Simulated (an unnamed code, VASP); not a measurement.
# Ti2NCl2 (Ti2NCl2 MXene bilayer, AA) in two plane-wave programs, part 2 of 2

One calculation is typed for both programs; each brings its own data sets. How far apart do they land? Of the first pair: The structure shown is the start of the unnamed-code relaxation below; VASP solves that cell, so the two are compared at the walk's first step.

VASP 6.6.1 and the unnamed code.

So far: Starting point; the unnamed code: relaxation, PBE with D3(BJ).

**3. VASP: single point, PBE with D3(BJ), start cell, pair 1**

Level of this step: PBE with D3(BJ), no spin polarisation; plane waves and PAW (Cl, Ti_sv, N) (VASP).

The same cell, functional, mesh and smearing now go to VASP, with its own data sets.

Lines of VASP's logs that name or quote its potential files are left out.

INCAR reads:

```
SYSTEM = Ti2NCl2
PREC = Accurate
ENCUT = 520
EDIFF = 1E-06
NELM = 120
ISMEAR = -1
SIGMA = 0.05
LREAL = .FALSE.
ALGO = Normal
GGA = PE
IVDW = 12
NBANDS = 53
LASPH = .TRUE.
LORBIT = 11
LWAVE = .FALSE.
LCHARG = .FALSE.
ISIF = 2
LDIPOL = .TRUE.
IDIPOL = 3
DIPOL = 0.5 0.5 0.5
LVHAR = .TRUE.
GGA_COMPAT = .FALSE.
NELMDL = -8
KPAR = 2
```

POSCAR reads:

```
Ti2NCl2
1.0
    3.0287400000      0.0000000000      0.0000000000
   -1.5143700000      2.6229660000      0.0000000000
    0.0000000000      0.0000000000     60.6013320000
Cl Ti N
4 4 2
Direct
    0.3333333333      0.6666666667      0.3778794829
    0.6666666667      0.3333333333      0.4744230044
    0.3333333333      0.6666666667      0.5255769956
    0.6666666667      0.3333333333      0.6221205171
    0.6666666667      0.3333333333      0.4064312151
    0.3333333333      0.6666666667      0.4458712723
    0.6666666667      0.3333333333      0.5541287277
    0.3333333333      0.6666666667      0.5935687849
    0.0000000000      0.0000000000      0.4261512437
    0.0000000000      0.0000000000      0.5738487563
```

KPOINTS reads:

```
Automatic mesh
0
Gamma
12 12 1
0 0 0
```

The projector-augmented-wave data sets are Cl, Ti_sv and N (PBE family, release 64).

Run with:

```sh
$ mpirun -np 2 vasp_std
```

Numbers of over 12 decimals in the logs are rounded to 6 here.

Output:

```text
[banner, memory and clock lines left out]
running    2 mpi-ranks, on    1 nodes
 distrk:  each k-point on    1 cores,    2 groups
 distr:  one band on    1 cores,    1 groups

 POSCAR found type information on POSCAR ClTiN
 POSCAR found :  3 types and      10 ions
 LDA part: xc-table for (Slater+PW92), standard interpolation
|                                                                             |
|           W    W    AA    RRRRR   N    N  II  N    N   GGGG   !!!           |
|           W    W   A  A   R    R  NN   N  II  NN   N  G    G  !!!           |
|           W    W  A    A  R    R  N N  N  II  N N  N  G       !!!           |
|           W WW W  AAAAAA  RRRRR   N  N N  II  N  N N  G  GGG   !            |
|           WW  WW  A    A  R   R   N   NN  II  N   NN  G    G                |
|           W    W  A    A  R    R  N    N  II  N    N   GGGG   !!!           |
|                                                                             |
|     One of the lattice vectors is very long (>50 A), but AMIN is rather     |
|     large. This can spoil convergence since charge sloshing might occur     |
|     along the long lattice vector. If problems with convergence are         |
|     observed, try to decrease AMIN to a smaller value (e.g. 0.01).          |
|     Note: This warning only applies if the self-consistency cycle is        |
|     used.                                                                   |
|                                                                             |

 POSCAR, INCAR and KPOINTS ok, starting setup
 FFT: planning ... GRIDC
 FFT: planning ... GRID_SOFT
 FFT: planning ... GRID
 WAVECAR not read
 entering main loop
       N       E                     dE             d eps       ncg     rms          rms(c)
DAV:   1     0.104819286796E+04    0.10482E+04   -0.41900E+04  2390   0.144E+03
DAV:   2     0.872406842500E+02   -0.96095E+03   -0.93746E+03  2447   0.420E+02
DAV:   3    -0.683021669558E+02   -0.15554E+03   -0.15357E+03  2981   0.164E+02
DAV:   4    -0.833185904237E+02   -0.15016E+02   -0.14959E+02  3146   0.466E+01
DAV:   5    -0.845650617467E+02   -0.12465E+01   -0.12456E+01  3084   0.121E+01
DAV:   6    -0.846102341482E+02   -0.45172E-01   -0.45164E-01  3164   0.259E+00
DAV:   7    -0.846119520831E+02   -0.17179E-02   -0.17178E-02  3020   0.432E-01
DAV:   8    -0.846119966992E+02   -0.44616E-04   -0.44612E-04  3164   0.792E-02    0.317E+01
DAV:   9    -0.711094069613E+02    0.13503E+02   -0.98196E+01  2876   0.538E+01    0.120E+01
DAV:  10    -0.707024334388E+02    0.40697E+00   -0.12922E+01  2864   0.192E+01    0.724E+00
DAV:  11    -0.728245730183E+02   -0.21221E+01   -0.22014E+01  3043   0.244E+01    0.107E+01
DAV:  12    -0.705784273765E+02    0.22461E+01   -0.16593E+01  3045   0.146E+01    0.283E+00
DAV:  13    -0.705683240215E+02    0.10103E-01   -0.19170E+00  2923   0.556E+00    0.145E+00
DAV:  14    -0.705860873964E+02   -0.17763E-01   -0.74969E-01  3132   0.477E+00    0.152E+00
[...]
DAV:  24    -0.705563385125E+02   -0.45924E-04   -0.34721E-06  1772   0.119E-02    0.367E-03
DAV:  25    -0.705563884749E+02   -0.49962E-04   -0.16036E-06  1564   0.672E-03    0.256E-03
DAV:  26    -0.705564028239E+02   -0.14349E-04   -0.46036E-07  1372   0.384E-03    0.247E-03
DAV:  27    -0.705564245558E+02   -0.21732E-04   -0.10469E-06  1452   0.561E-03    0.140E-03
DAV:  28    -0.705564329406E+02   -0.83848E-05   -0.14000E-07  1380   0.213E-03    0.765E-04
DAV:  29    -0.705564392296E+02   -0.62890E-05   -0.15865E-07  1396   0.210E-03    0.846E-04
DAV:  30    -0.705564414451E+02   -0.22155E-05   -0.49252E-08  1324   0.124E-03    0.637E-04
DAV:  31    -0.705564423553E+02   -0.91024E-06   -0.24555E-08  1332   0.693E-04
   1 F= -.74193636E+02 E0= -.74180037E+02  d E =-.271985E-01
```

Parts of OUTCAR (step 3):

```text
ion  position               nearest neighbor table
   1  0.333  0.667  0.378-   5 2.46   5 2.46   5 2.46
   2  0.667  0.333  0.474-   6 2.46   6 2.46   6 2.46
   3  0.333  0.667  0.526-   7 2.46   7 2.46   7 2.46
   4  0.667  0.333  0.622-   8 2.46   8 2.46   8 2.46
   5  0.667  0.333  0.406-   9 2.12   9 2.12   9 2.12   1 2.46   1 2.46   1 2.46
   6  0.333  0.667  0.446-   9 2.12   9 2.12   9 2.12   2 2.46   2 2.46   2 2.46
   7  0.667  0.333  0.554-  10 2.12  10 2.12  10 2.12   3 2.46   3 2.46   3 2.46
   8  0.333  0.667  0.594-  10 2.12  10 2.12  10 2.12   4 2.46   4 2.46   4 2.46
   9  0.000  0.000  0.426-   5 2.12   6 2.12   5 2.12   6 2.12   5 2.12   6 2.12
  10  0.000  0.000  0.574-   8 2.12   7 2.12   8 2.12   7 2.12   8 2.12   7 2.12

  LATTYP: Found a hexagonal cell.
 ALAT       =     3.0287400000
 C/A-ratio  =    20.0087600784

 Subroutine GETGRP returns: Found 12 space group operations
 (whereof 12 operations were pure point group operations)

The static configuration has the point symmetry D_3d.

 Found     19 irreducible k-points:

   k-points           NKPTS =     19   k-points in BZ     NKDIM =     19   number of bands    NBANDS=     53

   dimension x,y,z NGX =    24 NGY =   24 NGZ =  480
   dimension x,y,z NGXF=    48 NGYF=   48 NGZF=  960

   ENCUT  =  520.0 eV  38.22 Ry    6.18 a.u.   5.63  5.63112.68*2*pi/ulx,y,z

   NELECT =      86.0000    total number of electrons

 k-points in reciprocal lattice and weights: Automatic mesh
   0.00000000  0.00000000  0.00000000       0.007
   0.08333333  0.00000000  0.00000000       0.042
   0.16666667  0.00000000  0.00000000       0.042
   0.25000000 -0.00000000  0.00000000       0.042
   0.33333333 -0.00000000  0.00000000       0.042
   0.41666667  0.00000000  0.00000000       0.042
   0.50000000 -0.00000000  0.00000000       0.021
   0.08333333  0.08333333  0.00000000       0.042
   0.16666667  0.08333333  0.00000000       0.083
[...]
0.33333333  0.25000000  0.00000000       0.083
   0.33333333  0.33333333  0.00000000       0.014

 dipolmoment           0.000000      0.000000     -0.000000 electrons x Angstroem

 average (electrostatic) potential at core
       1 -97.6522       2 -97.6611       3 -97.6611       4 -97.6522       5 -81.9913
       6 -81.9885       7 -81.9885       8 -81.9913       9 -70.2556      10 -70.2556

 E-fermi :  -0.1420

 k-point     1 :       0.0000    0.0000    0.0000
  band No.  band energies     occupation
    ...
     42      -1.0337      2.00000
     43      -0.5038      1.99856
     44      -0.5038      1.99856
     45      -0.5007      1.99847
     46      -0.5007      1.99847
     47       0.8041      0.00000
     48       0.8043      0.00000
     49       0.8047      0.00000
     50       0.8053      0.00000
     51       0.8685      0.00000
    ...

 k-point     2 :       0.0833    0.0000    0.0000
  band No.  band energies     occupation
    ...
     42      -0.9748      2.00000
     43      -0.6218      1.99986
     44      -0.6012      1.99979
     45      -0.3712      1.97980
     46      -0.3671      1.97808
     47       0.6348      0.00000
     48       0.6857      0.00000
     49       0.7588      0.00000
     50       0.7614      0.00000
     51       0.8639      0.00000
    ...

 k-point     3 :       0.1667    0.0000    0.0000
  band No.  band energies     occupation
    ...
     40      -3.3252      2.00000
     41      -1.3352      2.00000
     42      -1.2966      2.00000
     43      -0.5474      1.99940
     44      -0.4430      1.99515
     45      -0.0408      0.23345
     46      -0.0354      0.21217
     47       0.4999      0.00001
     48       0.5920      0.00000
     49       0.7036      0.00000
    ...

 Edisp (eV)   -3.63719

  Total       8.33624     8.33624    -8.89250    -0.00000     0.00000     0.00000
  in kB      27.74240    27.74241   -29.59360    -0.00000     0.00000     0.00000
  external pressure =        8.63 kB  Pullay stress =        0.00 kB

  energy-cutoff  :      520.00
  volume of cell :      481.43
      direct lattice vectors                 reciprocal lattice vectors
     3.028740000  0.000000000  0.000000000     0.330170302  0.190623897  0.000000000
    -1.514370000  2.622966000  0.000000000     0.000000000  0.381247794  0.000000000
     0.000000000  0.000000000 60.601332000     0.000000000  0.000000000  0.016501287

 POSITION                                       TOTAL-FORCE (eV/Angst)
 -----------------------------------------------------------------------------------
     -0.00000      1.74864     22.90000        -0.000000      0.000000      0.042297
      1.51437      0.87432     28.75067         0.000000      0.000000     -0.086956
     -0.00000      1.74864     31.85067        -0.000000     -0.000000      0.086956
      1.51437      0.87432     37.70133         0.000000     -0.000000     -0.042297
      1.51437      0.87432     24.63027         0.000000     -0.000000      1.688221
     -0.00000      1.74864     27.02039         0.000000     -0.000000     -1.644007
      1.51437      0.87432     33.58094        -0.000000      0.000000      1.644007
     -0.00000      1.74864     35.97106         0.000000      0.000000     -1.688221
      0.00000      0.00000     25.82533         0.000000     -0.000000      0.008523
      0.00000      0.00000     34.77600         0.000000      0.000000     -0.008523
 -----------------------------------------------------------------------------------
    total drift:                                0.000000      0.000000      0.000000

  FREE ENERGIE OF THE ION-ELECTRON SYSTEM (eV)
  ---------------------------------------------------
  free  energy   TOTEN  =       -74.1936359179 eV

  energy  without entropy=      -74.1664373692  energy(sigma->0) =      -74.18003664

 vacuum level on the upper side and lower side of the slab         3.742         3.742

 total charge
# of ion       s       p       d       tot
------------------------------------------
    1        1.610   3.563   0.000   5.173
    2        1.611   3.563   0.000   5.174
    3        1.611   3.563   0.000   5.174
    4        1.610   3.563   0.000   5.173
    5        2.165   6.171   2.014  10.350
    6        2.165   6.171   2.015  10.350
    7        2.165   6.171   2.015  10.350
    8        2.165   6.171   2.014  10.350
    9        1.246   2.474   0.000   3.720
   10        1.246   2.474   0.000   3.720
--------------------------------------------------
tot         17.591  43.885   8.058  69.534

[... 3 further parts left out ...]
```

**4. Comparison**

Known differences besides the potentials themselves: the unnamed code cuts the interaction across the vacuum, VASP repeats the sheet with a dipole correction (LDIPOL); the cutoff is 420 eV in the unnamed code and 520 eV in VASP. Total energies have different zeros and are not compared.

Forces (eV/Å; atoms numbered as in POSCAR):

| atom | unnamed code x, y, z | VASP x, y, z |
| --- | --- | --- |
| Cl1 | 0.000, 0.000, 0.048 | 0.000, 0.000, 0.042 |
| Cl2 | 0.000, 0.000, -0.093 | 0.000, 0.000, -0.087 |
| Cl3 | 0.000, 0.000, 0.093 | 0.000, 0.000, 0.087 |
| Cl4 | 0.000, 0.000, -0.048 | 0.000, 0.000, -0.042 |
| Ti5 | 0.000, 0.000, 1.717 | 0.000, 0.000, 1.688 |
| Ti6 | 0.000, 0.000, -1.673 | 0.000, 0.000, -1.644 |
| Ti7 | 0.000, 0.000, 1.673 | 0.000, 0.000, 1.644 |
| Ti8 | 0.000, 0.000, -1.717 | 0.000, 0.000, -1.688 |
| N9 | 0.000, 0.000, 0.009 | 0.000, 0.000, 0.009 |
| N10 | 0.000, 0.000, -0.009 | 0.000, 0.000, -0.009 |

The forces differ by 11 meV/Å r.m.s., which is 1.8 % of the r.m.s. force of 0.609 eV/Å (both taken over all components). Where the cell holds vacuum, a pressure given here is an average over it and none of the material.

**5. The unnamed code: relaxation, PBE with D3(BJ)**

This run makes the geometry at which the two programs are then compared.

The structure compared here is the end of the unnamed-code relaxation.

This is the run of step 2 again, met here at its other cell.

**6. VASP: single point, PBE with D3(BJ), relaxed cell, pair 2**

The same cell, functional, mesh and smearing now go to VASP, with its own data sets.

INCAR is that of step 3.

POSCAR reads:

```
Ti2NCl2
1.0
    3.1991634229      0.0000000000      0.0000000000
   -1.5995817114      2.7705567951      0.0000000000
    0.0000000000      0.0000000000     60.6013324684
Cl Ti N
4 4 2
Direct
    0.3333333333      0.6666666667      0.3860110859
    0.6666666667      0.3333333333      0.4748688736
    0.3333333333      0.6666666667      0.5251311264
    0.6666666667      0.3333333333      0.6139889141
    0.6666666667      0.3333333333      0.4137295474
    0.3333333333      0.6666666667      0.4472700869
    0.6666666667      0.3333333333      0.5527299131
    0.3333333333      0.6666666667      0.5862704526
    0.0000000000      0.0000000000      0.4304837436
    0.0000000000      0.0000000000      0.5695162564
```

KPOINTS is that of step 3.

Run with:

```sh
$ mpirun -np 2 vasp_std
```

Output:

```text
[banner, memory and clock lines left out]
running    2 mpi-ranks, on    1 nodes
[...]
LDA part: xc-table for (Slater+PW92), standard interpolation
 [... a notice as in an earlier step ...]

 POSCAR, INCAR and KPOINTS ok, starting setup
[...]
entering main loop
       N       E                     dE             d eps       ncg     rms          rms(c)
DAV:   1     0.102800588544E+04    0.10280E+04   -0.41394E+04  2390   0.141E+03
DAV:   2     0.863198263291E+02   -0.94169E+03   -0.91782E+03  2486   0.410E+02
DAV:   3    -0.702366641221E+02   -0.15656E+03   -0.15474E+03  2933   0.161E+02
DAV:   4    -0.844942063885E+02   -0.14258E+02   -0.14220E+02  3148   0.457E+01
[...]
DAV:  29    -0.718255275534E+02   -0.21532E-05   -0.44734E-08  1316   0.998E-04    0.199E-04
DAV:  30    -0.718255296955E+02   -0.21421E-05   -0.39792E-08  1380   0.687E-04    0.233E-04
DAV:  31    -0.718255302687E+02   -0.57321E-06   -0.65604E-09  1292   0.436E-04
   1 F= -.75274546E+02 E0= -.75257725E+02  d E =-.336416E-01
```

Hardware: 2 MPI ranks of Intel Xeon 6975P-C (Granite Rapids), shared host.

OUTCAR, selected parts (step 6):

```text
 Edisp (eV)   -3.44902

  Total       0.07736     0.07736     0.06670     0.00000     0.00000    -0.00000
  in kB       0.23076     0.23076     0.19894     0.00000     0.00000    -0.00000
  external pressure =        0.22 kB  Pullay stress =        0.00 kB

 POSITION                                       TOTAL-FORCE (eV/Angst)
 -----------------------------------------------------------------------------------
     -0.00000      1.84704     23.39279        -0.000000      0.000000     -0.001076
      1.59958      0.92352     28.77769         0.000000      0.000000      0.002317
     -0.00000      1.84704     31.82365        -0.000000     -0.000000     -0.002317
      1.59958      0.92352     37.20855         0.000000     -0.000000      0.001076
      1.59958      0.92352     25.07256         0.000000      0.000000     -0.037653
     -0.00000      1.84704     27.10516        -0.000000     -0.000000      0.035004
      1.59958      0.92352     33.49617         0.000000      0.000000     -0.035004
     -0.00000      1.84704     35.52877        -0.000000     -0.000000      0.037653
      0.00000      0.00000     26.08789         0.000000      0.000000      0.000987
      0.00000      0.00000     34.51344        -0.000000      0.000000     -0.000987
 -----------------------------------------------------------------------------------
    total drift:                                0.000000      0.000000     -0.000000

  FREE ENERGIE OF THE ION-ELECTRON SYSTEM (eV)
  ---------------------------------------------------
  free  energy   TOTEN  =       -75.2745458539 eV

  energy  without entropy=      -75.2409042307  energy(sigma->0) =      -75.25772504

[... 1 part as in an earlier step ...]

[... 2 further parts left out ...]
[key lines of the parts left out:]
E-fermi :  -0.8636
```

**7. Comparison**

The largest component of a force difference here is 37 meV/Å. Where the cell holds vacuum, a pressure given here is an average over it and none of the material.

**8. Summary of results**

```json
{
  "r.m.s. force difference (single point, PBE with D3(BJ), start cell, pair 1)": "1.8 % of the r.m.s. force",
  "r.m.s. force difference (single point, PBE with D3(BJ), relaxed cell, pair 2)": "13 meV/Å"
}
```

**Reading.** The r.m.s. force difference is 13 meV/Å (single point, PBE with D3(BJ), relaxed cell, pair 2), beyond the 12 meV/Å picked in this series as the mark of a large difference. What causes the difference of the single point, PBE with D3(BJ), relaxed cell, pair 2 pair stays open here. Such differences can come from data sets, numerical settings and the points named under the comparisons, not from the functional's error against experiment.

[Lines on the potential files, build, host, timing and source positions are cut from VASP's logs without a mark.]

[Logs are printed without paths, hosts, clocks, repeated set-up lines and the standing remarks that a program may print on its own settings, such as how far it seeks lower states.]

[Hosts, paths, dates, database ids (printed as entryN), source tags and the programs' standing remarks are cut or masked in the printed files.]

[VASP runs that did not converge can be left out without a line of their own.]
